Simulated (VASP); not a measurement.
# La3GaN4 (Cm) in VASP: further runs

La3GaN4 is run at these levels: PBE, r2SCAN; tasks: single point.

Everything below comes from runs of VASP 6.6.1. Logs are shortened: lines on timing, memory, paths and dates and some standing lists are left out, and cuts for length are marked.

## (1) The cell of the first run

It takes space group Cm (No. 8, monoclinic). The conventional cell has a = 13.037 Å, b = 3.950 Å, c = 6.670 Å, α = 90.00°, β = 117.07°, γ = 90.00°. Ga (site symmetry m) has 4 N at 1.94 to 2.31 Å within 2.6 Å. La (site symmetry m) has 5 N at 2.38 to 2.68 Å and 2 Ga at 3.20 Å within 3.3 Å. Within 3.0 Å of La (site symmetry m) lie 4 N at 2.26 to 2.64 Å. La (site symmetry m) has 4 N at 2.40 to 2.53 Å within 3.2 Å. Within 2.7 Å of N (site symmetry m) lie 1 Ga at 2.00 Å and 3 La at 2.38 to 2.41 Å. Within 2.7 Å of N (site symmetry m) lie 1 Ga at 1.94 Å and 3 La at 2.44 to 2.68 Å. N (site symmetry m) has 4 La at 2.26 to 2.41 Å within 3.0 Å. Within 3.0 Å of N (site symmetry m) lie 2 Ga at 2.31 Å and 3 La at 2.53 to 2.64 Å.

## (2) Single point, PBE

Input file INCAR:

```
  PREC = Accurate
  ENCUT = 520
  EDIFF = 1E-6
  ISMEAR = -1
  SIGMA = 0.02
  LREAL = False
  LASPH = True
  NELM = 100
  ALGO = Normal
  ISIF = 2
  LWAVE = False
  LCHARG = False
  GGA = PE
  NBANDS = 43
```

Input file KPOINTS:

```
regular mesh
0
Gamma
  6 6 4
```

Input file POSCAR:

```
La3GaN4
1.0
    6.5178618953     -1.9750148867     -0.0999097988
    6.5178618953      1.9750148867     -0.0999097988
   -2.9441900071      0.0000000000      5.9849772419
Ga La N
1 3 4
Direct
    0.9827621621      0.9827621621      0.3336226357
    0.2941531609      0.2941531609      0.9786252771
    0.5194929538      0.5194929538      0.8014658504
    0.7289709761      0.7289709761      0.4483170209
    0.8104513858      0.8104513858      0.1890412798
    0.0746041904      0.0746041904      0.6583467463
    0.3252798300      0.3252798300      0.6487236020
    0.5142853410      0.5142853410      0.1918575878
```

Potentials or basis: VASP PAW PBE potentials, release 64 (Ga_d, La, N).

Run with:

```console
$ cat potpaw_PBE.64/Ga_d/POTCAR potpaw_PBE.64/La/POTCAR potpaw_PBE.64/N/POTCAR > POTCAR
$ mpirun -np 1 vasp_std > vasp.out
```

OUTCAR:

```text
PREC = Accurate
   ENCUT = 520
   EDIFF = 1E-6
   ISMEAR = -1
   LREAL = False
   LASPH = True
   NELM = 100
   ISIF = 2
   GGA = PE

 ion  position               nearest neighbor table
   1  0.983  0.983  0.334-   6 1.94   5 2.00   8 2.31   8 2.31   2 3.20   2 3.20
   2  0.294  0.294  0.979-   5 2.38   5 2.38   7 2.41   8 2.56   6 2.68   1 3.20   1 3.20   3 3.63

   3  0.519  0.519  0.801-   7 2.26   6 2.44   6 2.44   8 2.64   2 3.63
   4  0.729  0.729  0.448-   7 2.40   7 2.40   5 2.41   8 2.53
   5  0.810  0.810  0.189-   1 2.00   2 2.38   2 2.38   4 2.41
   6  0.075  0.075  0.658-   1 1.94   3 2.44   3 2.44   2 2.68
   7  0.325  0.325  0.649-   3 2.26   4 2.40   4 2.40   2 2.41
   8  0.514  0.514  0.192-   1 2.31   1 2.31   4 2.53   2 2.56   3 2.64

  LATTYP: Found a base centered monoclinic cell.
 ALAT       =    13.0372551795
 B/A-ratio  =     0.3029801687
 C/A-ratio  =     0.5116067752
 COS(beta)  =    -0.4551122104

  Lattice vectors:

 A1 = (   6.5178618953,  -1.9750148867,  -0.0999097988)
 A2 = (   6.5178618953,   1.9750148867,  -0.0999097988)
 A3 = (  -2.9441900071,   0.0000000000,   5.9849772419)

Analysis of symmetry for initial positions (statically):
=====================================================================
 Subroutine PRICEL returns:
 Original cell was already a primitive cell.

 Routine SETGRP: Setting up the symmetry group for a
 base centered monoclinic supercell.

 Subroutine GETGRP returns: Found  2 space group operations
 (whereof  2 operations were pure point group operations)
 out of a pool of  4 trial point group operations.

The static configuration has the point symmetry C_1h.

Analysis of symmetry for dynamics (positions and initial velocities):
=====================================================================
 Subroutine PRICEL returns:
 Original cell was already a primitive cell.

 Routine SETGRP: Setting up the symmetry group for a
 base centered monoclinic supercell.

 Subroutine GETGRP returns: Found  2 space group operations
 (whereof  2 operations were pure point group operations)
 out of a pool of  4 trial point group operations.

The dynamic configuration has the point symmetry C_1h.

 Subroutine INISYM returns: Found  2 space group operations
 (whereof  2 operations are pure point group operations),
 and found     1 'primitive' translations

----------------------------------------------------------------------------------------

[... 104 lines left out ...]
   EDIFF  = 0.1E-05   stopping-criterion for ELM
   LREAL  =      F    real-space projection
   EDIFFG = 0.1E-04   stopping-criterion for IOM
   NSW    =      0    number of steps for IOM
   IBRION =     -1    ionic relax: 0-MD 1-quasi-New 2-CG
   NFREE  =      0    steps in history (QN), initial steepest desc. (CG)
   ISIF   =      2    stress and relaxation
   ISYM   =      2    0-nonsym 1-usesym 2-fastsym
   POTIM  = 0.5000    time-step for ionic-motion
   TEBEG  =    0.0;   TEEND  =   0.0 temperature during run
   PSTRESS=    0.0 pullay stress
   NELECT =      66.0000    total number of electrons
   NUPDOWN=      -1.0000    fix difference up-down
   EMIN   =  10.00;   EMAX   =-10.00  energy-range for DOS
   EFERMI =   0.00;   METHOD = LEGACY
   ISMEAR =    -1;   SIGMA  =   0.02  broadening in eV -4-tet -1-fermi 0-gaus
   EFERMI_NEDOS =   21; number of points for ismear=-14 and -15
   IALGO  =     38    algorithm
   IMIX   =      4    mixing-type and parameters
     AMIX     =   0.40;   BMIX     =  1.00
     AMIX_MAG =   1.60;   BMIX_MAG =  1.00
  volume/ion in A,a.u.               =      19.12       129.00
  Fermi-wavevector in a.u.,A,eV,Ry     =   1.237170  2.337911 20.824920  1.530588
  Thomas-Fermi vector in A             =   2.371748
   LORBIT       =      0    0 simple, 1 ext, 2 COOP (PROOUT), +10 PAW based schemes
   GGA     = PE    functional components
   LHFCALC =     F    Hartree Fock is set to
   AEXX    =    0.0000 exact exchange contribution
   IVDW    =     0    specifies the selected vdW correction
   LEPSILON=     F    determine dielectric tensor
   LRPA    =     F    only Hartree local field effects (RPA)
 non-spin polarized calculation
  energy-cutoff  :      520.00
  volume of cell :      152.93
 maximum number of plane-waves:      4151
 NGX is ok and might be reduce to    54
   NGX = 25   NGY = 25   NGZ = 25

 number of electron      65.9999999 magnetization

 Free energy of the ion-electron system (eV)
  ---------------------------------------------------
  ext. energy  EPLUGINS =         0.00000000
  ---------------------------------------------------
  free energy    TOTEN  =       -58.57915223 eV

  energy without entropy =      -58.57915222  energy(sigma->0) =      -58.57915222

 E-fermi :   6.4760     XC(G=0):  -9.9870

 val. band max:        6.1632210464   @ k =  -0.3333   0.1667   0.5000
 cond. band min:       6.7596582198   @ k =   0.0000   0.0000   0.0000
 fundamental gap:      0.5964371733
 Fermi energy:         6.4760131125

 k-point     1 :       0.0000    0.0000    0.0000
  band No.  band energies     occupation
      1     -24.7861      2.00000
      2     -24.6743      2.00000
      3     -24.4408      2.00000
      4     -10.1706      2.00000
      5      -9.6167      2.00000
      6      -9.3329      2.00000
[... 1093 lines left out ...]
     42      10.0816      0.00000
     43      10.1140      0.00000

 [... further k-points ...]
[... 5 lines left out ...]
  --------------------------------------------------------------------------------------
  -------------------------------------------------------------------------------------
  Total       -0.1086703     -0.1104039     -0.0967621      0.0000000      0.0000000      0.0243121
  in kB       -1.1385196     -1.1566827     -1.0137602      0.0000000      0.0000000      0.2547134
  external PRESSURE =      -1.1029875 kB  Pullay stress =       0.0000000 kB

 VOLUME and BASIS-vectors are now :
 -----------------------------------------------------------------------------
  energy-cutoff  :      520.00
  volume of cell :      152.93
      direct lattice vectors                 reciprocal lattice vectors
     6.517861895 -1.975014887 -0.099909799     0.077295125 -0.253162649  0.038023793
     6.517861895  1.975014887 -0.099909799     0.077295125  0.253162649  0.038023793
    -2.944190007  0.000000000  5.984977242     0.002580642  0.000000000  0.168354508

 POSITION                                       TOTAL-FORCE (eV/Angst)
 -----------------------------------------------------------------------------------
     11.82877      0.00000      1.80035         0.008835      0.000000      0.003342
      0.95324      0.00000      5.79827         0.004641      0.000000     -0.000833
      4.41230      0.00000      4.69295        -0.006641      0.000000     -0.007655
      8.18273      0.00000      2.53750         0.008533      0.000000     -0.000118
     10.00825      0.00000      0.96946        -0.027781      0.000000     -0.019748
     -0.96578      0.00000      3.92528         0.001136      0.000000      0.034649
      2.33029      0.00000      3.81760        -0.005002      0.000000      0.002021
      6.13922      0.00000      1.04550         0.016278      0.000000     -0.011659
 -----------------------------------------------------------------------------------
    total drift:                                0.001591      0.000000     -0.000794

  FREE ENERGIE OF THE ION-ELECTRON SYSTEM (eV)
  ---------------------------------------------------
  free  energy   TOTEN  =       -58.5791522270 eV

  energy  without entropy=      -58.5791522209  energy(sigma->0) =      -58.57915222
```

OSZICAR:

```text
N       E                     dE             d eps       ncg     rms          rms(c)
DAV:   1     0.819971828132E+03    0.81997E+03   -0.25271E+04  4130   0.237E+03
DAV:   2     0.202434951644E+03   -0.61754E+03   -0.58482E+03  5218   0.439E+02
DAV:   3    -0.104916584035E+02   -0.21293E+03   -0.20616E+03  6106   0.249E+02
DAV:   4    -0.646204368281E+02   -0.54129E+02   -0.51740E+02  7498   0.107E+02
DAV:   5    -0.703002951690E+02   -0.56799E+01   -0.56505E+01  7780   0.428E+01    0.192E+01
DAV:   6    -0.583655673607E+02    0.11935E+02   -0.92282E+01  7332   0.606E+01    0.842E+00
DAV:   7    -0.586583890892E+02   -0.29282E+00   -0.12872E+01  7204   0.295E+01    0.515E+00
DAV:   8    -0.586241497550E+02    0.34239E-01   -0.23918E+00  7756   0.101E+01    0.190E+00
DAV:   9    -0.585689279156E+02    0.55222E-01   -0.60726E-01  7324   0.479E+00    0.573E-01
DAV:  10    -0.585754475081E+02   -0.65196E-02   -0.70292E-02  7724   0.240E+00    0.294E-01
DAV:  11    -0.585782000874E+02   -0.27526E-02   -0.13718E-02  7900   0.860E-01    0.201E-01
DAV:  12    -0.585790029883E+02   -0.80290E-03   -0.34377E-03  7900   0.412E-01    0.124E-01
DAV:  13    -0.585791066012E+02   -0.10361E-03   -0.24701E-03  7356   0.309E-01    0.375E-02
DAV:  14    -0.585791380726E+02   -0.31471E-04   -0.59092E-04  7980   0.165E-01    0.231E-02
DAV:  15    -0.585791468964E+02   -0.88238E-05   -0.76039E-05  7676   0.676E-02    0.146E-02
DAV:  16    -0.585791517749E+02   -0.48785E-05   -0.33752E-05  6740   0.338E-02    0.113E-02
DAV:  17    -0.585791521869E+02   -0.41201E-06   -0.10958E-05  5228   0.219E-02    0.386E-03
DAV:  18    -0.585791522270E+02   -0.40078E-07   -0.11158E-06  3572   0.151E-02
   1 F= -.58579152E+02 E0= -.58579152E+02  d E =-.614254E-08
```

stdout:

```text
POSCAR found type information on POSCAR GaLaN
 POSCAR found :  3 types and       8 ions
 scaLAPACK will be used
 LDA part: xc-table for (Slater+PW92), standard interpolation
 POSCAR, INCAR and KPOINTS ok, starting setup
 FFT: planning ... GRIDC
 FFT: planning ... GRID_SOFT
 FFT: planning ... GRID
 WAVECAR not read
 entering main loop
```

Run time: 8.5 min. Hardware: 1 thread of Intel Xeon 6975P-C (Granite Rapids), shared host; peak memory 0.57 GiB.

Results:

| Item | Value |
| --- | --- |
| Free energy | -58.5792 eV |
| Pressure | -0.1 GPa |
| Largest force | 0.035 eV/Å |
| Band gap on the k mesh | 0.60 eV (least direct gap 1.21 eV) |

Forces in eV/Å, atoms in the order of the input:
```
Ga   0.009  0.000  0.003
La   0.005  0.000 -0.001
La  -0.007  0.000 -0.008
La   0.009  0.000  0.000
N   -0.028  0.000 -0.020
N    0.001  0.000  0.035
N   -0.005  0.000  0.002
N    0.016  0.000 -0.012
```

Caveat: semilocal functionals underestimate gaps, and a narrow one can read as zero; spin-orbit coupling is left out, which moves the levels of the heavy elements. A k mesh can miss the band edges.

## (3) Single point, r2SCAN

This run uses another cell than the first one, of 18.58 Å³/atom.

Input file POSCAR:

```
La3GaN4
1.0
    6.4526711326     -1.9423512531      0.0277364043
    6.4526711326      1.9423512531      0.0277364043
   -2.7985635147      0.0000000000      5.9177141034
Ga La N
1 3 4
Direct
    0.9821310980      0.9821310980      0.3260307318
    0.2920127806      0.2920127806      0.9852907430
    0.5177102890      0.5177102890      0.7935867881
    0.7227707993      0.7227707993      0.4585101073
    0.8144943621      0.8144943621      0.2025571686
    0.0813634011      0.0813634011      0.6445279993
    0.3276100652      0.3276100652      0.6528615283
    0.5119072048      0.5119072048      0.1866349337
```

Input file INCAR.step1:

```
SYSTEM = La3GaN4
  ALGO = Normal
  EDIFF = 1E-4
  ENCUT = 520
  GGA = PE
  ISMEAR = -1
  LASPH = .True.
  LCHARG = .False.
  LREAL = .False.
  LWAVE = .True.
  NBANDS = 43
  NELM = 60
  PREC = Accurate
  SIGMA = 0.02
```

Input file INCAR.step2:

```
SYSTEM = La3GaN4
  ALGO = Normal
  EDIFF = 1E-6
  ENCUT = 520
  ISIF = 2
  ISMEAR = -1
  ISTART = 1
  LASPH = .True.
  LCHARG = .False.
  LMIXTAU = .True.
  LREAL = .False.
  LWAVE = .False.
  METAGGA = R2SCAN
  NBANDS = 43
  NELM = 60
  PREC = Accurate
  SIGMA = 0.02
```

Input file KPOINTS:

```
k-points
0
Gamma
  6 6 4
  0 0 0
```

Potentials or basis: VASP PAW PBE potentials, release 64 (Ga_d, La, N).

Run with:

```console
$ cat potpaw_PBE.64/Ga_d/POTCAR potpaw_PBE.64/La/POTCAR potpaw_PBE.64/N/POTCAR > POTCAR
$ cp INCAR.step1 INCAR
$ mpirun -np 1 vasp_std > vasp.out
$ cp INCAR.step2 INCAR
$ mpirun -np 1 vasp_std > vasp.out
```

OUTCAR:

```text
SYSTEM = La3GaN4
   EDIFF = 1E-6
   ENCUT = 520
   ISIF = 2
   ISMEAR = -1
   ISTART = 1
   LASPH = .True.
   LREAL = .False.
   METAGGA = R2SCAN
   NELM = 60
   PREC = Accurate

 ion  position               nearest neighbor table
   1  0.982  0.982  0.326-   6 1.93   5 1.96   8 2.25   8 2.25   2 3.18   2 3.18
   2  0.292  0.292  0.985-   5 2.35   5 2.35   7 2.41   8 2.57   6 2.69   1 3.18   1 3.18   3 3.63

   3  0.518  0.518  0.794-   7 2.23   6 2.47   6 2.47   8 2.61   2 3.63
   4  0.723  0.723  0.459-   7 2.40   7 2.40   5 2.43   8 2.54
   5  0.814  0.814  0.203-   1 1.96   2 2.35   2 2.35   4 2.43
   6  0.081  0.081  0.645-   1 1.93   3 2.47   3 2.47   2 2.69
   7  0.328  0.328  0.653-   3 2.23   4 2.40   4 2.40   2 2.41
   8  0.512  0.512  0.187-   1 2.25   1 2.25   4 2.54   2 2.57   3 2.61

  LATTYP: Found a base centered monoclinic cell.
 ALAT       =    12.9054614879
 B/A-ratio  =     0.3010122892
 C/A-ratio  =     0.5072341106
 COS(beta)  =    -0.4236270587

  Lattice vectors:

 A1 = (   6.4526711326,  -1.9423512531,   0.0277364043)
 A2 = (   6.4526711326,   1.9423512531,   0.0277364043)
 A3 = (  -2.7985635147,   0.0000000000,   5.9177141034)

[... 185 lines left out ...]
 E-fermi :   6.8472     XC(G=0): -10.7839

 val. band max:        6.4587407462   @ k =  -0.3333   0.1667   0.5000
 cond. band min:       7.2016270719   @ k =   0.0000   0.0000   0.0000
 fundamental gap:      0.7428863257
 Fermi energy:         6.8472392254

 k-point     1 :       0.0000    0.0000    0.0000
  band No.  band energies     occupation
      1     -25.6341      2.00000
      2     -25.5095      2.00000
      3     -25.2707      2.00000
      4     -10.7682      2.00000
      5     -10.2606      2.00000
      6      -9.8019      2.00000
[... 1093 lines left out ...]
     42      10.7763      0.00000
     43      10.8533      0.00000

 [... further k-points ...]
[... 5 lines left out ...]
  --------------------------------------------------------------------------------------
  -------------------------------------------------------------------------------------
  Total       -0.1143591     -0.1697010     -0.0712275      0.0000000      0.0000000      0.0800789
  in kB       -1.2326737     -1.8292027     -0.7677591      0.0000000      0.0000000      0.8631678
  external PRESSURE =      -1.2765452 kB  Pullay stress =       0.0000000 kB

 VOLUME and BASIS-vectors are now :
 -----------------------------------------------------------------------------
  energy-cutoff  :      520.00
  volume of cell :      148.64
      direct lattice vectors                 reciprocal lattice vectors
     6.452671133 -1.942351253  0.027736404     0.077330095 -0.257419969  0.036570402
     6.452671133  1.942351253  0.027736404     0.077330095  0.257419969  0.036570402
    -2.798563515  0.000000000  5.917714103    -0.000724894  0.000000000  0.168641357

 POSITION                                       TOTAL-FORCE (eV/Angst)
 -----------------------------------------------------------------------------------
     11.76232      0.00000      1.98384         0.034302      0.000000     -0.041129
      1.01113      0.00000      5.84687         0.021112      0.000000      0.001241
      4.46033      0.00000      4.72494        -0.006284      0.000000     -0.003990
      8.04443      0.00000      2.75343         0.015053      0.000000      0.000261
      9.94446      0.00000      1.24386        -0.073673      0.000000     -0.037431
     -0.75373      0.00000      3.81865         0.009999      0.000000      0.096389
      2.40085      0.00000      3.88162        -0.016784      0.000000     -0.001229
      6.08403      0.00000      1.13285         0.016274      0.000000     -0.014113
 -----------------------------------------------------------------------------------
    total drift:                               -0.002239     -0.000000     -0.002600

  FREE ENERGIE OF THE ION-ELECTRON SYSTEM (eV)
  ---------------------------------------------------
  free  energy   TOTEN  =      -146.5483867083 eV

  energy  without entropy=     -146.5483867081  energy(sigma->0) =     -146.54838671
```

OSZICAR.step1:

```text
N       E                     dE             d eps       ncg     rms          rms(c)
DAV:   1     0.819357565754E+03    0.81936E+03   -0.25028E+04  4146   0.237E+03
DAV:   2     0.201560539630E+03   -0.61780E+03   -0.58479E+03  5202   0.440E+02
DAV:   3    -0.116007917811E+02   -0.21316E+03   -0.20661E+03  6109   0.250E+02
DAV:   4    -0.649108637616E+02   -0.53310E+02   -0.50273E+02  7471   0.108E+02
DAV:   5    -0.701860535707E+02   -0.52752E+01   -0.52479E+01  7716   0.421E+01    0.192E+01
DAV:   6    -0.583058723059E+02    0.11880E+02   -0.90115E+01  7372   0.610E+01    0.835E+00
DAV:   7    -0.586341999327E+02   -0.32833E+00   -0.12748E+01  7292   0.294E+01    0.520E+00
DAV:   8    -0.585988368641E+02    0.35363E-01   -0.24187E+00  7764   0.103E+01    0.190E+00
DAV:   9    -0.585425019403E+02    0.56335E-01   -0.64829E-01  7300   0.494E+00    0.613E-01
DAV:  10    -0.585482589416E+02   -0.57570E-02   -0.79179E-02  7748   0.243E+00    0.290E-01
DAV:  11    -0.585506446822E+02   -0.23857E-02   -0.12437E-02  7796   0.880E-01    0.213E-01
DAV:  12    -0.585513153129E+02   -0.67063E-03   -0.33066E-03  7860   0.396E-01    0.107E-01
DAV:  13    -0.585513848610E+02   -0.69548E-04   -0.15992E-03  5828   0.277E-01    0.335E-02
DAV:  14    -0.585514090231E+02   -0.24162E-04   -0.27282E-04  4188   0.168E-01
   1 F= -.58551409E+02 E0= -.58551409E+02  d E =-.675194E-07
```

Wall time 20 min (1 thread of Intel Xeon 6975P-C (Granite Rapids), shared host); peak memory 0.56 GiB.

Results:

```
Free energy            : -146.5484 eV
Pressure               : -0.1 GPa
Largest force          : 0.097 eV/Å
Band gap on the k mesh : 0.74 eV (least direct gap 1.51 eV)
```

Forces in eV/Å, atoms in the order of the input:
```
Ga   0.034  0.000 -0.041
La   0.021  0.000  0.001
La  -0.006  0.000 -0.004
La   0.015  0.000  0.000
N   -0.074  0.000 -0.037
N    0.010  0.000  0.096
N   -0.017  0.000 -0.001
N    0.016  0.000 -0.014
```

Levels at points of the mesh, in eV from the valence-band top:
| k point | band 30 | band 31 | band 32 | band 33 | band 34 | band 35 | band 36 | band 37 |
| --- | --- | --- | --- | --- | --- | --- | --- | --- |
| (0.00, 0.00, 0.00) | -1.19 | -0.89 | -0.80 | -0.76 | 0.74 | 2.53 | 3.06 | 3.63 |
| (0.50, 0.00, 0.00) | -0.95 | -0.60 | -0.56 | -0.45 | 2.21 | 2.80 | 2.89 | 3.44 |
| (0.50, 0.50, 0.00) | -1.25 | -1.00 | -0.96 | -0.65 | 1.48 | 2.59 | 3.05 | 3.44 |
| (0.00, 0.00, 0.50) | -1.25 | -0.97 | -0.90 | -0.81 | 1.66 | 2.63 | 2.85 | 3.58 |
| (0.50, 0.00, 0.50) | -0.56 | -0.46 | -0.25 | -0.03 | 2.11 | 2.66 | 3.19 | 3.54 |
| (0.50, 0.50, 0.50) | -0.98 | -0.97 | -0.90 | -0.76 | 1.78 | 2.42 | 2.92 | 3.09 |

Caveat: semilocal functionals underestimate gaps, and a narrow one can read as zero; the PAW data sets were made with another functional, which shifts forces and pressure a little; spin-orbit coupling is left out, which moves the levels of the heavy elements. A k mesh can miss the band edges.
